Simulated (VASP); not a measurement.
Computed with LDA (Ceperley-Alder, Perdew-Zunger), VASP's LDA PAW potentials (set 64) (plane waves; VASP).

The input files of a VASP run:

KPOINTS:
```
Automatic
0
Gamma
8 8 4
```

File POSCAR:
```
Ca(ZnP)2
1.0
  4.0154300000   0.0000000000   0.0000000000
 -2.0077150000   3.4774640000   0.0000000000
  0.0000000000   0.0000000000   6.8128800000
Ca Zn P
1 2 2
Cartesian
  0.0000000000   0.0000000000   0.0000000000
 -0.0000020077   2.3183104925   4.3144606464
  2.0077170077   1.1591535075   2.4984193536
  2.0077170077   1.1591535075   5.0159829000
 -0.0000020077   2.3183104925   1.7968971000
```

INCAR:
```
ISMEAR = -1   # Fermi-Dirac
ALGO = Normal
PREC = Accurate
SYSTEM = Ca(ZnP)2
ENCUT = 300   # plane-wave cut-off (eV)
LASPH = .True.   # aspherical one-centre terms
ISIF = 2
LREAL = .False.   # projection in real space or not
LWAVE = .False.
LMAXMIX = 4
NELM = 100   # most electronic steps
EDIFF = 1E-6   # SCF stop (eV)
SIGMA = 0.05
LCHARG = .False.
```

POTCAR, in this order: Ca_sv Zn P (LDA.64 set). Program: vasp_std.

Output of the run:

### OUTCAR
```
 ion  position               nearest neighbor table
   1  0.000  0.000  0.000-   4 2.93   5 2.93   5 2.93   4 2.93   4 2.93   5 2.93
   2  0.333  0.667  0.633-   4 2.42   4 2.42   4 2.42   5 2.52   3 2.94   3 2.94   3 2.94
   3  0.667  0.333  0.367-   5 2.42   5 2.42   5 2.42   4 2.52   2 2.94   2 2.94   2 2.94
   4  0.667  0.333  0.736-   2 2.42   2 2.42   2 2.42   3 2.52   1 2.93   1 2.93   1 2.93
   5  0.333  0.667  0.264-   3 2.42   3 2.42   3 2.42   2 2.52   1 2.93   1 2.93   1 2.93
  LATTYP: Found a hexagonal cell.
 ALAT       =     4.0154300000
 C/A-ratio  =     1.6966750759
 Subroutine PRICEL returns:
 Original cell was already a primitive cell.
 Subroutine GETGRP returns: Found 12 space group operations
The static configuration has the point symmetry D_3d.
The dynamic configuration has the point symmetry D_3d.
 Subroutine INISYM returns: Found 12 space group operations
 Subroutine IBZKPT returns following result:
 Found     35 irreducible k-points:

 Following reciprocal coordinates:
            Coordinates               Weight
  0.000000  0.000000  0.000000      1.000000
  0.125000 -0.000000  0.000000      6.000000
  0.250000 -0.000000  0.000000      6.000000
  0.375000 -0.000000  0.000000      6.000000
  0.500000 -0.000000  0.000000      3.000000
  0.125000  0.125000  0.000000      6.000000
  0.250000  0.125000  0.000000     12.000000
  0.375000  0.125000  0.000000     12.000000
  0.250000  0.250000  0.000000      6.000000
  0.375000  0.250000  0.000000      6.000000
  0.000000  0.000000  0.250000      2.000000
  0.125000 -0.000000  0.250000      6.000000
  0.000000  0.125000  0.250000      6.000000
  0.250000 -0.000000  0.250000      6.000000
  0.000000  0.250000  0.250000      6.000000
  0.375000 -0.000000  0.250000      6.000000
  0.000000  0.375000  0.250000      6.000000
  0.500000 -0.000000  0.250000      6.000000
  0.125000  0.125000  0.250000     12.000000
  0.250000  0.125000  0.250000     12.000000
 -0.125000  0.375000  0.250000     12.000000
  0.375000  0.125000  0.250000     12.000000
 -0.125000  0.500000  0.250000     12.000000
  0.250000  0.250000  0.250000     12.000000
  0.375000  0.250000  0.250000     12.000000
  0.000000  0.000000  0.500000      1.000000
  0.125000 -0.000000  0.500000      6.000000
  0.250000 -0.000000  0.500000      6.000000
  0.375000 -0.000000  0.500000      6.000000
  0.500000 -0.000000  0.500000      3.000000
  0.125000  0.125000  0.500000      6.000000
  0.250000  0.125000  0.500000     12.000000
  0.375000  0.125000  0.500000     12.000000
  0.250000  0.250000  0.500000      6.000000
  0.375000  0.250000  0.500000      6.000000
   k-points           NKPTS =     35   k-points in BZ     NKDIM =     35   number of bands    NBANDS=     26
   number of dos      NEDOS =    301   number of ions     NIONS =      5
   total plane-waves  NPLWV =  23040
   dimension x,y,z NGX =    24 NGY =   24 NGZ =   40
   dimension x,y,z NGXF=    48 NGYF=   48 NGZF=   80
   ions per type =               1   2   2
   PREC   = accura    normal or accurate (medium, high low for compatibility)
   ISTART =      0    job   : 0-new  1-cont  2-samecut
   ICHARG =      2    charge: 1-file 2-atom 10-const
   ISPIN  =      1    spin polarized calculation?
   LNONCOLLINEAR =      F non collinear calculations
   LSORBIT =      F    spin-orbit coupling
   INIWAV =      1    electr: 0-lowe 1-rand  2-diag
   ENCUT  =  300.0 eV  22.05 Ry    4.70 a.u.   5.67  5.67  9.62*2*pi/ulx,y,z
   NELM   =    100;   NELMIN=  2; NELMDL= -5     # of ELM steps
   EDIFF  = 0.1E-05   stopping-criterion for ELM
   LREAL  =      F    real-space projection
   NLSPLINE    = F    spline interpolate recip. space projectors
   LMAXMIX     =    4 max onsite mixed and CHGCAR
   VOSKOWN=      0    Vosko Wilk Nusair interpolation
...
```

OSZICAR:
```
       N       E                     dE             d eps       ncg     rms          rms(c)
DAV:   1     0.235032093530E+03    0.23503E+03   -0.15492E+04  1820   0.132E+03
DAV:   2    -0.664692678740E+01   -0.24168E+03   -0.23765E+03  1874   0.328E+02
DAV:   3    -0.225926776837E+02   -0.15946E+02   -0.15770E+02  2316   0.911E+01
DAV:   4    -0.231091434854E+02   -0.51647E+00   -0.51562E+00  3134   0.128E+01
DAV:   5    -0.231138604865E+02   -0.47170E-02   -0.47143E-02  2446   0.118E+00    0.864E+00
DAV:   6    -0.216751220275E+02    0.14387E+01   -0.63858E+00  2300   0.515E+01    0.706E+00
DAV:   7    -0.216810067052E+02   -0.58847E-02   -0.23303E+00  1962   0.107E+01    0.358E+00
DAV:   8    -0.216631402879E+02    0.17866E-01   -0.80954E-02  2898   0.276E+00    0.121E+00
DAV:   9    -0.216591413857E+02    0.39989E-02   -0.16842E-02  2380   0.203E+00    0.181E-01
DAV:  10    -0.216591507387E+02   -0.93530E-05   -0.13014E-03  2286   0.313E-01    0.126E-01
DAV:  11    -0.216591472222E+02    0.35165E-05   -0.32980E-04  3006   0.157E-01    0.415E-02
DAV:  12    -0.216591502419E+02   -0.30197E-05   -0.50054E-05  2344   0.696E-02    0.164E-02
DAV:  13    -0.216591487393E+02    0.15027E-05   -0.95542E-06  2262   0.282E-02    0.264E-03
DAV:  14    -0.216591488447E+02   -0.10543E-06   -0.16625E-06  1602   0.792E-03
   1 F= -.21659149E+02 E0= -.21659140E+02  d E =-.170003E-04
```

OUTCAR:
```
------------------------ aborting loop because EDIFF is reached ----------------------------------------
  FORCE on cell =-STRESS in cart. coord.  units (eV):
  Direction    XX          YY          ZZ          XY          YZ          ZX
  --------------------------------------------------------------------------------------
  Total       -2.6483675     -2.6483669     -2.6222786      0.0000000     -0.0000000      0.0000000
  in kB      -44.6029304    -44.6029204    -44.1635491      0.0000000     -0.0000000      0.0000000
  external PRESSURE =     -44.4564666 kB  Pullay stress =       0.0000000 kB
  volume of cell :       95.13
      direct lattice vectors                 reciprocal lattice vectors
     4.015430000  0.000000000  0.000000000     0.249039331  0.143782941  0.000000000
    -2.007715000  3.477464000  0.000000000     0.000000000  0.287565881  0.000000000
     0.000000000  0.000000000  6.812880000     0.000000000  0.000000000  0.146780803
 POSITION                                       TOTAL-FORCE (eV/Angst)
 -----------------------------------------------------------------------------------
      0.00000      0.00000      0.00000         0.000000      0.000000      0.000000
     -0.00000      2.31831      4.31446        -0.000000     -0.000000      0.016014
      2.00772      1.15915      2.49842         0.000000      0.000000     -0.016014
      2.00772      1.15915      5.01598         0.000000      0.000000     -0.031592
     -0.00000      2.31831      1.79690         0.000000     -0.000000      0.031592
 -----------------------------------------------------------------------------------
    total drift:                                0.000000      0.000000      0.000000
  FREE ENERGIE OF THE ION-ELECTRON SYSTEM (eV)
  ---------------------------------------------------
  free  energy   TOTEN  =       -21.6591488447 eV

  energy  without entropy=      -21.6591318444  energy(sigma->0) =      -21.65914034
```
(Selected blocks of OUTCAR.)

At this cut-off the stress carries a Pulay error, which pulls relaxed volumes low.

The structure comes from a computed database's CaZn2P2 entry; how it stands against other phases isn't given here. The cell was not relaxed at this level.
